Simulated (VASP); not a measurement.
Relaxed, unreconstructed slabs of RbBr (rock salt). Level of theory: PBEsol GGA, VASP's PBE PAW potentials (set 64) (plane waves; VASP).

Slab and bulk use different k-meshes, so the surface energy is good to a few per cent at best.

Problem. Order the faces (100) [8 atoms], (110) [8 atoms] by surface energy, lowest first.

Solution. (100) [8 atoms] (0.10 J/m²), (110) [8 atoms] (0.21 J/m²)

Runs of the series that failed, ran out of time, didn't relax or are held back are left out, and each face is given by its thickest slab.

The cell is a thin slab with vacuum, built from RbBr (rock salt).
